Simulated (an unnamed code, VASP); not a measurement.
**Cross-check of AlPt (AlPt in the L11 ordering) between VASP and the unnamed code**

One calculation is typed for both programs; each brings its own data sets. How far apart do they land? The cell is generated by rule, not measured, and may not be a known phase. Of the first pair: The two relaxations start from unlike cells of this crystal (the structure described is the unnamed code's start), so only their ends are compared.

Program: the unnamed code. Level of theory: plane waves, with VASP 6.6.1 beside it; PBEsol. Results are calculated unless marked as measured.

### Step 1. Starting point

It takes space group R-3m (No. 166, trigonal). Conventional cell: a = 2.819 Å, b = 2.819 Å, c = 13.808 Å, α = 90.00°, β = 90.00°, γ = 120.00°. Nearest to Al lie 6 Al at 2.82 Å and 6 Pt at 2.82 Å. Pt has 6 Al at 2.82 Å and 6 Pt at 2.82 Å nearest. Farther neighbours are not listed.

Structure file:

```cif
data_structure
_symmetry_space_group_name_H-M 'P 1'
_symmetry_Int_Tables_number 1
_cell_length_a 4.8819
_cell_length_b 4.8819
_cell_length_c 4.8819
_cell_angle_alpha 33.557
_cell_angle_beta 33.557
_cell_angle_gamma 33.557
_cell_volume 31.67
loop_
_atom_site_label
_atom_site_type_symbol
_atom_site_fract_x
_atom_site_fract_y
_atom_site_fract_z
_atom_site_occupancy
Al1 Al 0.00000 0.00000 0.00000 1
Pt2 Pt 0.50000 0.50000 0.50000 1
```

### Step 2. VASP: relaxation of cell and atoms, PBEsol, pair 1

The relaxed volume is the usual yardstick between codes: in a stiff, nearly cubic crystal its relative difference is about their pressure difference at one cell divided by the bulk modulus.

Lines of VASP's logs that name or quote its potential files are left out.

INCAR reads:

```
SYSTEM = AlPt
PREC = Accurate
ENCUT = 500
EDIFF = 1E-07
NELM = 120
ISMEAR = 0
SIGMA = 0.1
LREAL = .FALSE.
ALGO = Normal
GGA = PS
NBANDS = 12
LASPH = .TRUE.
LORBIT = 11
LWAVE = .FALSE.
LCHARG = .FALSE.
ISIF = 3
IBRION = 2
NSW = 80
EDIFFG = -0.005
GGA_COMPAT = .FALSE.
NELMIN = 4
KPAR = 2
```

POSCAR reads:

```
AlPt
1.0
    3.6943708318      1.6427342937      1.6427342937
    1.6427342937      3.6943708318      1.6427342937
    1.6427342937      1.6427342937      3.6943708318
Al Pt
1 1
Direct
    0.0000000000      0.0000000000      0.0000000000
    0.5000000000      0.5000000000      0.5000000000
```

KPOINTS reads:

```
Automatic mesh
0
Gamma
9 9 9
0 0 0
```

The projector-augmented-wave data sets are Al and Pt (PBE family, release 64).

Launch:

```bash
$ mpirun -np 2 vasp_std
```

Numbers of over 12 decimals in the logs are rounded to 6 here.

Output:

```text
[banner, memory and clock lines left out]
running    2 mpi-ranks, on    1 nodes
 distrk:  each k-point on    1 cores,    2 groups
 distr:  one band on    1 cores,    1 groups

 POSCAR found type information on POSCAR AlPt
 POSCAR found :  2 types and       2 ions
|                                                                             |
|               ----> ADVICE to this user running VASP <----                  |
|                                                                             |
|     You enforced a specific xc type in the INCAR file but a different       |
|     [... a line on the potential file left out ...]
|     I HOPE YOU KNOW WHAT YOU ARE DOING!                                     |
|                                                                             |

 LDA part: xc-table for (Slater+PW92), standard interpolation
 POSCAR, INCAR and KPOINTS ok, starting setup
 FFT: planning ... GRIDC
 FFT: planning ... GRID_SOFT
 FFT: planning ... GRID
 WAVECAR not read
 entering main loop
       N       E                     dE             d eps       ncg     rms          rms(c)
DAV:   1     0.419861119775E+02    0.41986E+02   -0.54270E+03  2112   0.861E+02
DAV:   2    -0.122042182430E+02   -0.54190E+02   -0.49724E+02  2328   0.176E+02
DAV:   3    -0.134251007558E+02   -0.12209E+01   -0.12121E+01  2436   0.247E+01
DAV:   4    -0.134320527228E+02   -0.69520E-02   -0.69513E-02  2240   0.231E+00
DAV:   5    -0.134321302310E+02   -0.77508E-04   -0.77509E-04  2452   0.251E-01    0.111E+01
DAV:   6    -0.127818361929E+02    0.65029E+00   -0.59679E+00  2224   0.168E+01    0.492E+00
DAV:   7    -0.126663230942E+02    0.11551E+00   -0.49626E-01  2140   0.526E+00    0.282E+00
DAV:   8    -0.126418311689E+02    0.24492E-01   -0.20417E-02  2388   0.114E+00    0.460E-01
DAV:   9    -0.126408484867E+02    0.98268E-03   -0.26966E-03  2248   0.388E-01    0.146E-01
DAV:  10    -0.126407829244E+02    0.65562E-04   -0.17201E-04  2364   0.103E-01    0.348E-02
DAV:  11    -0.126407838939E+02   -0.96955E-06   -0.69474E-06  2368   0.178E-02    0.244E-02
DAV:  12    -0.126407831102E+02    0.78373E-06   -0.12280E-06  2296   0.848E-03    0.404E-03
DAV:  13    -0.126407829433E+02    0.16684E-06   -0.57865E-08  1268   0.206E-03    0.739E-04
DAV:  14    -0.126407829422E+02    0.11679E-08   -0.67362E-09  1168   0.702E-04
   1 F= -.12640783E+02 E0= -.12639145E+02  d E =-.126408E+02
 curvature:   0.00 expect dE= 0.000E+00 dE for cont linesearch  0.000E+00
 trial: gam= 0.00000 g(F)=  0.173E-58 g(S)=  0.130E-04 ort = 0.000E+00 (trialstep = 0.100E+01)
 search vector abs. value=  0.130E-04
 bond charge predicted
       N       E                     dE             d eps       ncg     rms          rms(c)
DAV:   1    -0.126408691752E+02   -0.86232E-04   -0.17279E-03  2168   0.371E-01    0.608E-02
DAV:   2    -0.126407950108E+02    0.74164E-04   -0.52142E-04  2288   0.173E-01    0.245E-02
DAV:   3    -0.126407864498E+02    0.85609E-05   -0.31729E-05  2192   0.388E-02    0.110E-02
DAV:   4    -0.126407851475E+02    0.13023E-05   -0.47579E-06  2376   0.162E-02    0.270E-03
DAV:   5    -0.126407853191E+02   -0.17158E-06   -0.26692E-07  2152   0.345E-03    0.888E-04
DAV:   6    -0.126407853577E+02   -0.38569E-07   -0.24093E-08  1124   0.123E-03
   2 F= -.12640785E+02 E0= -.12639151E+02  d E =-.241550E-05
 trial-energy change:   -0.000002  1 .order   -0.000002   -0.000013    0.000009
 step:   0.6190(harm=  0.5799)  dis= 0.00000  next Energy=   -12.640787 (dE=-0.418E-05)
 bond charge predicted
       N       E                     dE             d eps       ncg     rms          rms(c)
DAV:   1    -0.126407996742E+02   -0.14355E-04   -0.25135E-04  2156   0.142E-01    0.231E-02
DAV:   2    -0.126407889155E+02    0.10759E-04   -0.75718E-05  2264   0.660E-02    0.936E-03
DAV:   3    -0.126407875096E+02    0.14060E-05   -0.46071E-06  2196   0.148E-02    0.424E-03
DAV:   4    -0.126407871333E+02    0.37631E-06   -0.69205E-07  2372   0.617E-03    0.103E-03
DAV:   5    -0.126407870928E+02    0.40448E-07   -0.35804E-08  1128   0.131E-03
   3 F= -.12640787E+02 E0= -.12639151E+02  d E =-.415065E-05
 curvature:  -0.29 expect dE=-0.112E-05 dE for cont linesearch -0.118E-07
 trial: gam= 0.35639 g(F)=  0.334E-59 g(S)=  0.391E-05 ort =-0.732E-06 (trialstep = 0.924E+00)
 search vector abs. value=  0.504E-05
 reached required accuracy - stopping structural energy minimisation
```

Hardware: 2 MPI ranks of AMD EPYC 7R13 (Zen 3), shared host.

From OUTCAR (step 2):

```text
ion  position               nearest neighbor table
   1  0.000  0.000  0.000-   2 2.62   2 2.62   2 2.62   2 2.62   2 2.62   2 2.62
   2  0.500  0.500  0.500-   1 2.62   1 2.62   1 2.62   1 2.62   1 2.62   1 2.62

  LATTYP: Found a trigonal (rhomboedric) cell.
 ALAT       =     4.3641182113
 COS(alpha) =     0.7789920796

 Subroutine GETGRP returns: Found 12 space group operations
 (whereof 12 operations were pure point group operations)

The static configuration has the point symmetry D_3d.

 Found     85 irreducible k-points:

   k-points           NKPTS =     85   k-points in BZ     NKDIM =     85   number of bands    NBANDS=     12

   dimension x,y,z NGX =    32 NGY =   32 NGZ =   32
   dimension x,y,z NGXF=    64 NGYF=   64 NGZF=   64

   ENCUT  =  500.0 eV  36.75 Ry    6.06 a.u.   7.96  7.96  7.96*2*pi/ulx,y,z

   NELECT =      13.0000    total number of electrons

 k-points in reciprocal lattice and weights: Automatic mesh
   0.00000000  0.00000000  0.00000000       0.001
   0.11111111 -0.00000000 -0.00000000       0.008
   0.22222222 -0.00000000  0.00000000       0.008
   0.33333333  0.00000000  0.00000000       0.008
   0.44444444 -0.00000000  0.00000000       0.008
   0.11111111  0.11111111  0.00000000       0.008
   0.22222222  0.11111111 -0.00000000       0.016
   0.33333333  0.11111111  0.00000000       0.016
   0.44444444  0.11111111  0.00000000       0.016
[...]
0.44444444  0.44444444  0.44444444       0.003
  -0.44444444  0.44444444  0.44444444       0.008

 average (electrostatic) potential at core
       1 -69.6535       2 -63.7648

 E-fermi :  10.3305

 k-point     1 :       0.0000    0.0000    0.0000
  band No.  band energies     occupation
    ...
      3       6.6710      2.00000
      4       6.6710      2.00000
      5       7.9608      2.00000
      6       7.9608      2.00000
      7       8.7460      2.00000
      8      14.0649      0.00000
      9      21.6603      0.00000
     10      21.6603      0.00000
     11      23.3388      0.00000
     12      24.0585      0.00000

 k-point     2 :       0.1111   -0.0000   -0.0000
  band No.  band energies     occupation
    ...
      3       6.4187      2.00000
      4       6.9437      2.00000
      5       6.9814      2.00000
      6       7.8645      2.00000
      7       9.8708      2.00000
      8      14.2326      0.00000
      9      19.4227      0.00000
     10      21.0562      0.00000
     11      22.1824      0.00000
     12      24.1498      0.00000

 k-point     3 :       0.2222   -0.0000    0.0000
  band No.  band energies     occupation
    ...
      2       4.8490      2.00000
      3       5.9273      2.00000
      4       6.2280      2.00000
      5       7.5462      2.00000
      6       7.7856      2.00000
      7      11.0099      0.00000
      8      14.8443      0.00000
      9      16.2460      0.00000
     10      20.3227      0.00000
     11      20.5865      0.00000
    ...

  Total        0.0049028      0.0049028      0.0049028      0.0038717      0.0038717      0.0038717
  in kB        0.2674977      0.2674977      0.2674977      0.2112426      0.2112426      0.2112426
  external PRESSURE =       0.2674977 kB  Pullay stress =       0.0000000 kB

  energy-cutoff  :      500.00
  volume of cell :       29.37
      direct lattice vectors                 reciprocal lattice vectors
     3.694045008  1.642911763  1.642911763     0.372779970 -0.114755398 -0.114755398
     1.642911763  3.694045008  1.642911763    -0.114755398  0.372779970 -0.114755398
     1.642911763  1.642911763  3.694045008    -0.114755398 -0.114755398  0.372779970

 POSITION                                       TOTAL-FORCE (eV/Angst)
 -----------------------------------------------------------------------------------
      0.00000      0.00000      0.00000         0.000000      0.000000     -0.000000
      3.48993      3.48993      3.48993        -0.000000     -0.000000      0.000000
 -----------------------------------------------------------------------------------
    total drift:                                0.000000      0.000000      0.000000

  FREE ENERGIE OF THE ION-ELECTRON SYSTEM (eV)
  ---------------------------------------------------
  free  energy   TOTEN  =       -12.6407870928 eV

  energy  without entropy=      -12.6375149992  energy(sigma->0) =      -12.63915105

 reached required accuracy - stopping structural energy minimisation

 total charge
# of ion       s       p       d       tot
------------------------------------------
    1        0.394   0.378   0.000   0.772
    2        0.649   0.641   8.181   9.471
--------------------------------------------------
tot          1.043   1.019   8.181  10.243

[... 3 further parts left out ...]
```

The run keeps the 12 symmetry operations of its start, so it cannot find a distortion of lower symmetry.

### Step 3. The unnamed code: relaxation of cell and atoms, PBEsol, pair 1

The unnamed code runs on its default PAW (the set named soft_2) files.

Its own start cell and the same functional, mesh and smearing now go to the unnamed code, which takes its cutoff from its data sets.

input.yaml reads:

```yaml
crystal:
  lattice:
    - [3.98606, 1.99303, 1.99303]
    - [1.99303, 3.98606, 1.99303]
    - [1.99303, 1.99303, 3.98606]
  atoms:
    - { symbol: Al, position: [0.0, 0.0, 0.0] }
    - { symbol: Pt, position: [0.5, 0.5, 0.5] }
kpoints:
  mp_grid: { grid: [9, 9, 9] }
hamiltonian:
  xc: pbesol
scf:
  occupations: { method: gaussian, width: 0.1 }
output:
  forces: true
  stress: true
  eigenvalues: true
relax:
  adjacent_minimum: "off"
  f_tol: 0.05
  max_steps: 80
  cell: { stress_tol: 0.5 }
```

Launch:

```bash
$ dft run input.yaml --threads 4 --pin off --max-ram 8192MiB --backend cpu --events-out ev --progress --plain --runs-dir out
```

Output:

```text
The last accepted step is kept in <dir> (removed where the run ends without a failure and the disk answers)
basis.fft_grid_basis auto: the FFT boxes are laid along the combinations [[1, 0, -1], [0, 1, -1], [0, 0, 1]] of the cell's own vectors, 2.819, 2.819 and 4.882 Å long. The dense box has 20×20×36 points. Along the cell's own vectors, as sized, it would have 36×36×36, 3.24 times as many. Of the 12 symmetry operations that the crystal satisfies within crystal.symmetry.tolerance (time reversal apart; of a slab, those that [...]
Engine: dft, aarch64-unknown-linux-gnu
Pseudopotentials: kind: paw
Pseudopotential: Al, paw, valence charge 3, recommended cutoff 420 eV (normal), Al.paw
Pseudopotential: Pt, paw, valence charge 18, recommended cutoff 420 eV (normal), Pt.paw
Functional definition: PBEsol
  exchange = pbesol_x
  correlation = pbesol_c
Crystal: 2 atoms, lattice volume = 31.667 Å³
Basis set: ecut = 420 eV, 633 PW (Γ), FFT grids on a1−a3, a2−a3, a3, exchange–correlation on 40×40×72 points (8 copies of the dense FFT grid, shifted against one another)
Bands: 15, of which v1, the nominal top of the filled ones, is band 11 counted from 1 (10 counted from 0)
Symmetry: 12 space group operations
Space group: R-3m (ITA 166), of the structure as read, at distance tolerance 3.2e-5 Å
k-points: 85 of 729
Non-local potential: Al, projectors of the file, l = 0: 2, l = 1: 2, l = 2: 1
Non-local potential: Pt, projectors of the file, l = 0: 3, l = 1: 2, l = 2: 2, l = 3: 1
PAW form: soft (Blöchl's): semilocal exchange-correlation on the pseudo side does not see the compensation charge
PAW frozen core: Al, regenerated for the run's functional, and the local potential with it (the file was generated under x = pbe(κ = 0.804, μ = 0.219515), c = pbe(β = 0.066725))
PAW frozen core: Pt, regenerated for the run's functional, and the local potential with it (the file was generated under x = pbe(κ = 0.804, μ = 0.219515), c = pbe(β = 0.066725))
PAW one-centre angular grid: Al, 110 points (default); XC on 64 Gauss nodes
PAW one-centre angular grid: Pt, 590 points (default); XC on 64 Gauss nodes
Initial density: superposition of atomic densities (neutral atoms: chi_scale 0, normalization atom), corrected by the library's trained network
Initial wavefunctions: pseudopotential atomic-orbital guess
Functional: x = pbesol(κ = 0.804, μ = 0.123457), c = pbesol(β = 0.046)
SCF iter   1: F=—  HF=-12909.510276 eV  |F-HF|=—  |Δ(HF+E_count)|=         —  Δρ=2.81e-3  dr2=3.17e-3  ethr=1.77e-3  ⟨swp⟩=5.0  Hψ=6252  notcnv=0
preconditioner: auto → none  [metal: Δε(μ)=0.029 eV  Ē_g=9.566 eV  σ=0.100 eV  W_gap=0.16  n_scr=2 (ndim 8)  ℏωp=23.8 eV  f_vac=0.000  D(μ)=0.96/eV (n_scr^D=2)  sad-step TF]
SCF iter   2: F=—  HF=-12909.510934 eV  |F-HF|=—  |Δ(HF+E_count)|=   6.59e-4  Δρ=1.90e-3  dr2=2.47e-3  ethr=1.51e-5  ⟨swp⟩=2.0  Hψ=2276  notcnv=0
SCF iter   3: F=—  HF=-12909.510521 eV  |F-HF|=—  |Δ(HF+E_count)|=   4.13e-4  Δρ=3.77e-4  dr2=2.62e-5  ethr=1.17e-5  ⟨swp⟩=1.5  Hψ=1313  notcnv=0
SCF iter   4: F=—  HF=-12909.510510 eV  |F-HF|=—  |Δ(HF+E_count)|=   1.04e-5  Δρ=1.19e-4  dr2=6.45e-6  ethr=1.25e-7  ⟨swp⟩=2.4  Hψ=2103  notcnv=0
SCF iter   5: F=—  HF=-12909.510510 eV  |F-HF|=—  |Δ(HF+E_count)|=   7.39e-7  Δρ=4.44e-5  dr2=9.11e-7  ethr=3.07e-8  ⟨swp⟩=1.0  Hψ=1256  notcnv=0
SCF iter   6: F=-12909.510510 eV  HF=-12909.510510 eV  |F-HF|=1.60e-8  |Δ(HF+E_count)|=   1.45e-7  Δρ=7.10e-6  dr2=1.96e-8  ethr=4.76e-10  ⟨swp⟩=3.7  Hψ=4933  notcnv=0
the search or the solves at the SCF's close seem to have found levels that the self-consistency loop had missed (the run counts 1). By its estimate they hold under 1e-12 electrons; where the run keeps them, the occupations were computed again with them
SCF 1 converged in 6 iterations: F = -12909.510510 eV  dr2 = 1.96e-8
  greatest PAW one-centre occupation: 1.000 electrons in one spin orbital (limit 2), on the Pt atom at site 1 (counted from 0), in its partial waves of l = 0
relax step   1: F+E_penalty+E_count = -12909.51050957 eV  Δ(F+E_penalty+E_count) = +0.000e0 eV  max|allowed force component| = 8.730e-29 eV/Å  Δτ_max = 0.0000 Å  P = -12.114 GPa  Ω = 31.667 Å³  (6 SCF iters, dr2 threshold 1.00e-7 eV, accepted)
[...]
relax step   5: F+E_penalty+E_count = -12909.94440889 eV  Δ(F+E_penalty+E_count) = -6.840e-3 eV  max|allowed force component| = 1.409e-28 eV/Å  Δτ_max = 0.0000 Å  P = -0.319 GPa  Ω = 29.450 Å³  energy of the carried Pulay correction = +8.659e-4 eV  (6 SCF iters, dr2 threshold 2.00e-7 eV, accepted)
[...]
relax step   6: F+E_penalty+E_count = -12909.94469289 eV  Δ(F+E_penalty+E_count) = -2.840e-4 eV  max|allowed force component| = 1.213e-27 eV/Å  Δτ_max = 0.0000 Å  P = +0.019 GPa  Ω = 29.382 Å³  energy of the carried Pulay correction = +8.934e-4 eV  (6 SCF iters, dr2 threshold 2.00e-7 eV, accepted)
[...]
relax step   7: F+E_penalty+E_count = -12909.94437406 eV  Δ(F+E_penalty+E_count) = +3.188e-4 eV  max|allowed force component| = 9.440e-28 eV/Å  Δτ_max = 0.0000 Å  P = +0.019 GPa  Ω = 29.382 Å³  stress off target by 5.69e-2 GPa  SCF on the basis re-selected at this cell (its energy is not comparable with the rows above)  (6 SCF iters)
basis re-selected at this cell: Δ(F+E_penalty+E_count) = +3.188e-4 eV, ΔP = -0.001 GPa vs the last step (what re-selecting the basis moved, of the pressure what is left beyond the Pulay correction that the steps carried, after the strain that the cell walked since its last selection, with what the two solves' SCF thresholds leave and, on support functions, any second-order correction that the steps lacked; it is no measure of the basis error at this ecutwfc). The dense FFT grid was sized anew with the basis: this SCF ran on 20×20×30 points, the steps before it on 20×20×36, so part of this shift can come from that change (see relax.cell in the input reference). [rest of the remark cut]
SCF converged after 6 iterations
Free energy (F): -12909.944374 eV
Harris-Foulkes:  -12909.944374 eV  (|F-HF|=3.64e-12)
Internal energy: -12909.941090 eV  (E = F + TS)
E sigma→0 (E₀):  -12909.942732 eV
Entropy (-TS):   -0.003284 eV (-1.642 meV/atom)
Fermi energy:    16.508782 eV
--- Per-component energies (eV) ---
  E_band       = -223.061195
  E_kinetic    = 664.524603
  E_local      = -2299.056357  (includes V_loc(G=0)·N_el)
  E_nonlocal   = 212.382668
  E_hartree    = 913.969778
  E_xc         = -301.516835
  E_vxc        = -333.906351  (∫ρ·V_xc dr)
  E_paw        = -9771.215516  (= ΣΔE_a)
  E_vpaw       = -294.945511  (= ΣTr[D̂ρ^β])
  E_aug_tail   = 0.000193  (compensation charges beyond the density's cutoff)
  E_ewald      = -2329.335745
  E_core_change = 0.306120  (= ΣΔE_core)
  E_smearing   = -0.003284  (= −TS)
  E_closure    = -0.000000  (closes the sum)
  Σ components = -12909.944374   (vs F -12909.944374, Δ=0.00e0)
--- Forces (eV/Å), atoms counted from 1 ---
  atom   1  Al    -0.00000000    -0.00000000    -0.00000000
  atom   2  Pt     0.00000000     0.00000000     0.00000000
  max |Σ_I F_I| component: 1.88e-27 eV/Å
--- Stress (GPa, compression-positive) ---
        0.018639       0.019153       0.019153
        0.019153       0.018639       0.019153
        0.019153       0.019153       0.018639
  P = ⅓ Tr σ = 0.0186 GPa (0.186 kbar)
--- Band table (eV; the first three rows and the last of 85) ---
  k-point 0: bands = [... 7 lower, 12.8367, 14.1393, 14.1393, 14.9323, 20.2566, 27.8132, 27.8132, 29.4936]
  k-point 1: bands = [... 7 lower, 13.1098, 13.1607, 14.0428, 16.0550, 20.4236, 25.5779, 27.2064, 28.3210]
  k-point 2: bands = [... 7 lower, 12.3979, 13.7221, 13.9544, 17.1943, 21.0316, 22.4134, 26.4763, 26.7297]
  k-point 84: bands = [... 7 lower, 12.5977, 13.0894, 14.1605, 14.1875, 24.9148, 25.5873, 26.7451, 29.6060]
--- Relaxed structure (6 steps of the walk, 6 accepted, 1 SCFs on fresh bases) ---
  F+E_penalty+E_count = -12909.94437406 eV   max|allowed force component| = 9.440e-28 eV/Å   (the final SCF, on the basis selected at the relaxed cell)
  cell:  # Å, volume = 29.3818 Å³
    - [3.694218, 1.642380, 1.642380]
    - [1.642380, 3.694218, 1.642380]
    - [1.642380, 1.642380, 3.694218]
  atoms:
    - { symbol: Al, position: [0, 0, 0] }
    - { symbol: Pt, position: [0.500000, 0.500000, 0.500000] }
```

The job ended after 4 s (4 threads of Arm Neoverse V2, shared host; peak memory 0.33 GiB).

Reading the cycles: dr2 is the Hartree energy of the density residual (eV), the measure of convergence; HF is the Harris–Foulkes estimate of the energy, which meets the free energy F at convergence.

### Step 4. Differences

Known differences besides the potentials themselves: the data sets hold 21 valence electrons in the unnamed code (on its default PAW (the set named soft_2) files) and 13 in VASP; the cutoff is 420 eV in the unnamed code and 500 eV in VASP; the unnamed code makes its cores anew for this functional, VASP keeps those of its PBE data sets; the unnamed code adds a Pulay correction to the stress that steers its cell, VASP none. Total energies have different zeros and are not compared.

The two programs side by side:

```csv
quantity,unnamed code,VASP,difference
volume (Å³),29.38,29.37,+0.06 %
"edge a after relaxation, in the typed setting (Å)",4.364,4.364,-0.01 %
```

[end of part 1 of 2]

[Lines on the potential files, build, host, timing and source positions are cut from VASP's logs without a mark.]

[Logs are printed without paths, hosts, clocks, repeated set-up lines and the standing remarks that a program may print on its own settings, such as how far it seeks lower states.]

[Hosts, paths, dates, database ids (printed as entryN), source tags and the programs' standing remarks are cut or masked in the printed files.]

[VASP runs that did not converge can be left out without a line of their own.]
